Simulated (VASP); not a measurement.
The cell holds one Sn (diamond) (111) slab, with vacuum along c, ions free to move until forces fall under 0.03 eV/Å, no reconstruction beyond this cell, dipole correction on.

Data:

```
Sn
1.0
    4.62261     0.00000     0.00000
   -2.31130     4.00330     0.00000
    0.00000     0.00000    26.43482
Sn
6
Direct
  0.66667   0.33333   0.37302
  0.00000   0.00000   0.33834
  0.33333   0.66667   0.51758
  0.66667   0.33333   0.48242
  0.00000   0.00000   0.66166
  0.33333   0.66667   0.62698
```

All values below come from PBEsol GGA, VASP's PBE PAW potentials (set 64) (plane waves; VASP). Run with 400 eV cut-off, 7×7×1 Γ-centred mesh, first-order Methfessel-Paxton smearing of 0.10 eV, potentials Sn_d.

Slab and bulk use different k-meshes, so the surface energy is good to a few per cent at best. Unless said otherwise, spin-orbit coupling is left out, though it shifts the bands of the heavy elements here.

Task: Predict its surface energy, work function, band gap (on the k-mesh).

Result: 
```json
{
  "surface_energy": "0.71 J/m²",
  "work_function": "4.44 eV",
  "band gap (on the k-mesh)": "none (metal, semimetal or under 0.01 eV)"
}
```

The cell is a thin slab with vacuum, built from Sn (diamond, grey tin, stable below 13 °C): (111) face.
